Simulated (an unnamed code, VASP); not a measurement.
**Au (Au wire of staggered 5-rings): VASP beside the unnamed code**

One calculation is typed for both programs; each brings its own data sets. How far apart do they land? Of the first pair: The structure shown is the start of the unnamed-code relaxation below; VASP solves that cell, so the two are compared at the walk's first step.

Program: the unnamed code. Level of theory: plane waves, with VASP 6.6.1 beside it; PBE. Results are calculated unless marked as measured.

## (1) Set-up

The cell holds 10 atoms: 10 Au. Its edges and angles: a = 11.704 Å, b = 11.464 Å, c = 4.824 Å, α = 90.0°, β = 90.0°, γ = 90.0°. Vacuum lies along a and b. The structure's axis is c.

## (2) the unnamed code: relaxation, PBE

The unnamed code runs on its default PAW (the set named soft_2) files.

The two programs are compared at the cell with which this relaxation starts, whose forces are those of its first step.

input.yaml

```yaml
crystal:
  lattice:
    - [11.704, 0.0, 0.0]
    - [0.0, 11.464, 0.0]
    - [0.0, 0.0, 4.824165304]
  atoms:
    - { symbol: Au, position: [0.330513359, 0.625745498, 0.0] }
    - { symbol: Au, position: [0.330513359, 0.374285892, 0.0] }
    - { symbol: Au, position: [0.564761644, 0.70345079, 0.0] }
    - { symbol: Au, position: [0.564761644, 0.2965806, 0.0] }
    - { symbol: Au, position: [0.709535047, 0.500015695, 0.0] }
    - { symbol: Au, position: [0.290498975, 0.500015695, 0.5] }
    - { symbol: Au, position: [0.435272377, 0.70345079, 0.5] }
    - { symbol: Au, position: [0.435272377, 0.2965806, 0.5] }
    - { symbol: Au, position: [0.669520662, 0.625745498, 0.5] }
    - { symbol: Au, position: [0.669520662, 0.374285892, 0.5] }
kpoints:
  mp_grid: { grid: [1, 1, 17] }
scf:
  occupations: { method: fermi_dirac, width: 0.05 }
hamiltonian:
  xc: pbe
relax:
  cell: { fix: [a, b, alpha, beta, gamma] }
  max_steps: 60
```

On the command line:

```console
dft run input.yaml --threads 4 --pin off --max-ram 16384MiB --backend cpu --events-out ev --progress --plain --runs-dir out
```

Numbers of over 12 decimals in the logs are rounded to 6 here.

Log:

```text
Engine: dft, aarch64-unknown-linux-gnu
Pseudopotentials: kind: paw
Pseudopotential: Au, paw, valence charge 19, recommended cutoff 420 eV (normal), Au.paw
Functional definition: PBE
  parameter kappa = 0.804
  parameter beta = 0.066725
  exchange = pbe_x(kappa = kappa, mu = beta*pi^2/3)
  correlation = pbe_c(beta = beta)
Crystal: 10 atoms, lattice volume = 647.281 Å³
Basis set: ecut = 420 eV, 12641 PW (Γ), exchange–correlation on 160×160×72 points (8 copies of the dense FFT grid, shifted against one another)
Bands: 114, of which v1, the nominal top of the filled ones, is band 95 counted from 1 (94 counted from 0)
Symmetry: 8 space group operations
Space group: Pmma (ITA 51), of the structure as read, at distance tolerance 8.7e-5 Å
k-points: 9 of 17
Non-local potential: Au, projectors of the file, l = 0: 3, l = 1: 2, l = 2: 2, l = 3: 1
PAW form: soft (Blöchl's): semilocal exchange-correlation on the pseudo side does not see the compensation charge
PAW one-centre angular grid: Au, 590 points (default); XC on 64 Gauss nodes
Initial density: superposition of atomic densities (neutral atoms: chi_scale 0, normalization atom), corrected by the library's trained network
Initial wavefunctions: pseudopotential atomic-orbital guess
Functional: x = pbe(κ = 0.804, μ = 0.219515), c = pbe(β = 0.066725)
SCF iter   1: F=—  HF=-131487.558642 eV  |F-HF|=—  |Δ(HF+E_count)|=         —  Δρ=1.97e-3  dr2=1.37e-1  ethr=1.77e-3  ⟨swp⟩=6.2  Hψ=4034  notcnv=0  defer=22
preconditioner: auto → LDOS  [metal: Δε(μ)=0.033 eV  Ē_g=7.155 eV  σ=0.050 eV  W_gap=0.16  n_scr=126 (ndim 8)  ℏωp=15.3 eV  f_vac=0.592  D(μ)=5.11/eV (n_scr^D=12)  β→1.0]
SCF iter   2: F=—  HF=-131487.609747 eV  |F-HF|=—  |Δ(HF+E_count)|=   5.11e-2  Δρ=3.29e-3  dr2=3.13e-1  ethr=7.22e-5  ⟨swp⟩=4.0  Hψ=2538  notcnv=0  defer=112
SCF iter   3: F=—  HF=-131487.551034 eV  |F-HF|=—  |Δ(HF+E_count)|=   5.87e-2  Δρ=5.55e-4  dr2=5.75e-3  ethr=7.22e-5  ⟨swp⟩=2.0  Hψ=1468  notcnv=0  defer=112
SCF iter   4: F=—  HF=-131487.549787 eV  |F-HF|=—  |Δ(HF+E_count)|=   1.25e-3  Δρ=6.09e-5  dr2=2.75e-5  ethr=3.03e-6  ⟨swp⟩=2.0  Hψ=1472  notcnv=0  defer=112
SCF iter   5: F=—  HF=-131487.549765 eV  |F-HF|=—  |Δ(HF+E_count)|=   2.13e-5  Δρ=2.20e-5  dr2=4.51e-6  ethr=1.45e-8  ⟨swp⟩=2.6  Hψ=1709  notcnv=0  defer=112
SCF iter   6: F=—  HF=-131487.549765 eV  |F-HF|=—  |Δ(HF+E_count)|=   1.81e-7  Δρ=1.04e-5  dr2=9.11e-7  ethr=2.37e-9  ⟨swp⟩=2.3  Hψ=1663  notcnv=0  defer=112
SCF iter   7: F=-131487.549765 eV  HF=-131487.549765 eV  |F-HF|=2.69e-8  |Δ(HF+E_count)|=   1.40e-7  Δρ=1.77e-6  dr2=1.51e-8  ethr=5.26e-11  ⟨swp⟩=3.0  Hψ=4182  notcnv=0
SCF 1 converged in 7 iterations: F = -131487.549765 eV  dr2 = 1.51e-8
  greatest PAW one-centre occupation: 1.000 electrons in one spin orbital (limit 2), on the Au atom at site 7 (counted from 0), in its partial waves of l = 0
relax step   1: F+E_penalty+E_count = -131487.54976535 eV  Δ(F+E_penalty+E_count) = +0.000e0 eV  max|allowed force component| = 3.710e-1 eV/Å  Δτ_max = 0.0000 Å  P = -2.126 GPa  Ω = 647.281 Å³  fix = [a, b, alpha, beta, gamma]  reactions: a -1.149, b -1.144 GPa  (7 SCF iters, dr2 threshold 1.00e-7 eV, accepted)
[...]
relax step   4: F+E_penalty+E_count = -131488.10273478 eV  Δ(F+E_penalty+E_count) = -1.151e-2 eV  max|allowed force component| = 4.033e-3 eV/Å  Δτ_max = 0.0322 Å  P = +0.081 GPa  Ω = 605.951 Å³  energy of the carried Pulay correction = +4.010e-3 eV  fix = [a, b, alpha, beta, gamma]  reactions: a +0.005, b -0.004 GPa  (6 SCF iters, dr2 threshold 5.54e-7 eV, accepted)
[...]
relax step   5: F+E_penalty+E_count = -131488.10387683 eV  Δ(F+E_penalty+E_count) = -1.142e-3 eV  max|allowed force component| = 6.854e-3 eV/Å  Δτ_max = 0.0134 Å  P = -0.013 GPa  Ω = 609.233 Å³  energy of the carried Pulay correction = +3.682e-3 eV  fix = [a, b, alpha, beta, gamma]  reactions: a +0.005, b +0.014 GPa  (6 SCF iters, dr2 threshold 1.45e-7 eV, accepted)
[...]
relax step   6: F+E_penalty+E_count = -131488.10422826 eV  Δ(F+E_penalty+E_count) = -3.514e-4 eV  max|allowed force component| = 6.178e-4 eV/Å  Δτ_max = 0.0059 Å  P = -0.004 GPa  Ω = 608.359 Å³  energy of the carried Pulay correction = +3.769e-3 eV  fix = [a, b, alpha, beta, gamma]  reactions: a -0.006, b -0.009 GPa  (6 SCF iters, dr2 threshold 8.55e-9 eV, accepted)
[...]
relax step   7: F+E_penalty+E_count = -131488.09959301 eV  Δ(F+E_penalty+E_count) = +4.635e-3 eV  max|allowed force component| = 8.674e-4 eV/Å  Δτ_max = 0.0000 Å  P = -0.002 GPa  Ω = 608.359 Å³  fix = [a, b, alpha, beta, gamma]  reactions: a -0.005, b -0.008 GPa  stress off target by 5.22e-3 GPa on what of the cell is left free  SCF on the basis re-selected at this cell (its energy is not comparable with the rows above)  (7 SCF iters)
basis re-selected at this cell: Δ(F+E_penalty+E_count) = +4.635e-3 eV, ΔP = +0.002 GPa vs the last step (what re-selecting the basis moved, of the pressure what is left beyond the Pulay correction that the steps carried, after the strain that the cell walked since its last selection, with what the two solves' SCF thresholds leave and, on support functions, any second-order correction that the steps lacked; it is no measure of the basis error at this ecutwfc). The dense FFT grid was sized anew with the basis: this SCF ran on 80×80×32 points, the steps before it on 80×80×36, so part of this shift can come from that change (see relax.cell in the input reference). [rest of the remark cut]
SCF converged after 7 iterations
Free energy (F): -131488.099593 eV
Harris-Foulkes:  -131488.099593 eV  (|F-HF|=8.73e-11)
Internal energy: -131488.085496 eV  (E = F + TS)
E sigma→0 (E₀):  -131488.092545 eV
Entropy (-TS):   -0.014097 eV (-1.410 meV/atom)
Fermi energy:    1.448986 eV
--- Per-component energies (eV) ---
  E_band       = -5455.023661
  E_kinetic    = 6048.645648
  E_local      = -82387.949894  (includes V_loc(G=0)·N_el)
  E_nonlocal   = 743.707074
  E_hartree    = 38251.894494
  E_xc         = -2270.521752
  E_vxc        = -2737.851190  (∫ρ·V_xc dr)
  E_paw        = -97071.526606  (= ΣΔE_a)
  E_vpaw       = -3625.379421  (= ΣTr[D̂ρ^β])
  E_aug_tail   = 0.014129  (compensation charges beyond the density's cutoff)
  E_ewald      = 5197.651411
  E_smearing   = -0.014097  (= −TS)
  E_closure    = 0.000000  (closes the sum)
  Σ components = -131488.099593   (vs F -131488.099593, Δ=0.00e0)
--- Forces (eV/Å), atoms counted from 1 ---
  atom   1  Au    -0.00086737    -0.00002625     0.00000000
  atom   2  Au    -0.00086737     0.00002625     0.00000000
  atom   3  Au     0.00026341     0.00049975     0.00000000
  atom   4  Au     0.00026341    -0.00049975     0.00000000
  atom   5  Au     0.00064195     0.00000000     0.00000000
  atom   6  Au    -0.00064195     0.00000000     0.00000000
  atom   7  Au    -0.00026341     0.00049975     0.00000000
  atom   8  Au    -0.00026341    -0.00049975     0.00000000
  atom   9  Au     0.00086737    -0.00002625     0.00000000
  atom  10  Au     0.00086737     0.00002625     0.00000000
  max |Σ_I F_I| component: 1.08e-19 eV/Å
--- Stress (GPa, compression-positive) ---
       -0.004574       0.000000       0.000000
        0.000000      -0.007774       0.000000
        0.000000       0.000000       0.005216
  P = ⅓ Tr σ = -0.0024 GPa (-0.024 kbar)
--- Relaxed structure (6 steps of the walk, 6 accepted, 1 SCFs on fresh bases) ---
  F+E_penalty+E_count = -131488.09959301 eV   max|allowed force component| = 8.674e-4 eV/Å   (the final SCF, on the basis selected at the relaxed cell)
  cell:  # Å, volume = 608.3585 Å³
    - [11.704, 0.0, 0.0]
    - [0.0, 11.464, 0.0]
    - [0.0, 0.0, 4.534079]
  atoms:
    - { symbol: Au, position: [0.330396, 0.626030, 0.0] }
    - { symbol: Au, position: [0.330396, 0.374001, 0.0] }
    - { symbol: Au, position: [0.564970, 0.704313, 0.0] }
    - { symbol: Au, position: [0.564970, 0.295718, 0.0] }
    - { symbol: Au, position: [0.709553, 0.500016, 0.0] }
    - { symbol: Au, position: [0.290481, 0.500016, 0.500000] }
    - { symbol: Au, position: [0.435064, 0.704313, 0.500000] }
    - { symbol: Au, position: [0.435064, 0.295718, 0.500000] }
    - { symbol: Au, position: [0.669638, 0.626030, 0.500000] }
    - { symbol: Au, position: [0.669638, 0.374001, 0.500000] }
```

Elapsed: 57 s, on 4 threads of Arm Neoverse V2, shared host; peak memory 1.7 GiB.

The column dr2 measures how far the density is from self-consistency, as an energy; F and HF (Harris–Foulkes) agree once it is small.

## (3) VASP: single point, PBE, start cell, pair 1

The same cell, functional, mesh and smearing now go to VASP, with its own data sets.

Lines of VASP's logs that name or quote its potential files are left out.

INCAR

```
SYSTEM = Au
PREC = Accurate
ENCUT = 400
EDIFF = 1E-06
NELM = 120
ISMEAR = -1
SIGMA = 0.05
LREAL = .FALSE.
ALGO = Normal
GGA = PE
NBANDS = 68
LASPH = .TRUE.
LORBIT = 11
LWAVE = .FALSE.
LCHARG = .FALSE.
ISIF = 2
GGA_COMPAT = .FALSE.
KPAR = 2
```

POSCAR

```
Au
1.0
   11.7040000000      0.0000000000      0.0000000000
    0.0000000000     11.4640000000      0.0000000000
    0.0000000000      0.0000000000      4.8241650000
Au
10
Direct
    0.3305133288      0.6257454641      0.0000000000
    0.3305133288      0.3742858514      0.0000000000
    0.5647616200      0.7034507590      0.0000000000
    0.5647616200      0.2965805565      0.0000000000
    0.7095350308      0.5000156578      0.0000000000
    0.2904989747      0.5000156578      0.5000000000
    0.4352723855      0.7034507590      0.5000000000
    0.4352723855      0.2965805565      0.5000000000
    0.6695206767      0.6257454641      0.5000000000
    0.6695206767      0.3742858514      0.5000000000
```

KPOINTS

```
Automatic mesh
0
Gamma
1 1 17
0 0 0
```

Potentials, in the order of the species: Au (PBE family, release 64).

On the command line:

```console
mpirun -np 2 vasp_std
```

Log:

```text
[banner, memory and clock lines left out]
running    2 mpi-ranks, on    1 nodes
 distrk:  each k-point on    1 cores,    2 groups
 distr:  one band on    1 cores,    1 groups

 POSCAR found type information on POSCAR Au
 POSCAR found :  1 types and      10 ions
 LDA part: xc-table for (Slater+PW92), standard interpolation
 POSCAR, INCAR and KPOINTS ok, starting setup
 FFT: planning ... GRIDC
 FFT: planning ... GRID_SOFT
 FFT: planning ... GRID
 WAVECAR not read
 entering main loop
       N       E                     dE             d eps       ncg     rms          rms(c)
DAV:   1     0.641625307600E+03    0.64163E+03   -0.38857E+04  1224   0.107E+03
DAV:   2     0.223018466732E+02   -0.61932E+03   -0.56882E+03  1544   0.223E+02
DAV:   3    -0.272406829768E+02   -0.49543E+02   -0.47109E+02  1440   0.600E+01
DAV:   4    -0.283710867524E+02   -0.11304E+01   -0.11244E+01  1452   0.918E+00
DAV:   5    -0.284039205755E+02   -0.32834E-01   -0.32822E-01  1436   0.158E+00    0.152E+01
DAV:   6    -0.265854189292E+02    0.18185E+01   -0.63089E+00  1300   0.105E+01    0.111E+01
DAV:   7    -0.265408738143E+02    0.44545E-01   -0.27295E-01  1436   0.166E+00    0.597E+00
DAV:   8    -0.265319521515E+02    0.89217E-02   -0.15492E-02  1296   0.522E-01    0.157E-01
DAV:   9    -0.265320102949E+02   -0.58143E-04   -0.89409E-04  1452   0.129E-01    0.828E-02
DAV:  10    -0.265321083504E+02   -0.98056E-04   -0.19120E-04  1276   0.560E-02    0.264E-02
DAV:  11    -0.265321170769E+02   -0.87265E-05   -0.14797E-05  1348   0.143E-02    0.745E-03
DAV:  12    -0.265321207644E+02   -0.36875E-05   -0.19770E-06   980   0.541E-03    0.318E-03
DAV:  13    -0.265321225885E+02   -0.18241E-05   -0.17799E-06   888   0.413E-03    0.124E-03
DAV:  14    -0.265321218272E+02    0.76130E-06   -0.27383E-07   808   0.158E-03
   1 F= -.26532122E+02 E0= -.26510906E+02  d E =-.424316E-01
```

(Continued in part 2 of 2.)

[Lines on the potential files, build, host, timing and source positions are cut from VASP's logs without a mark.]

[Logs are printed without paths, hosts, clocks, repeated set-up lines and the standing remarks that a program may print on its own settings, such as how far it seeks lower states.]

[Hosts, paths, dates, database ids (printed as entryN), source tags and the programs' standing remarks are cut or masked in the printed files.]

[VASP runs that did not converge can be left out without a line of their own.]
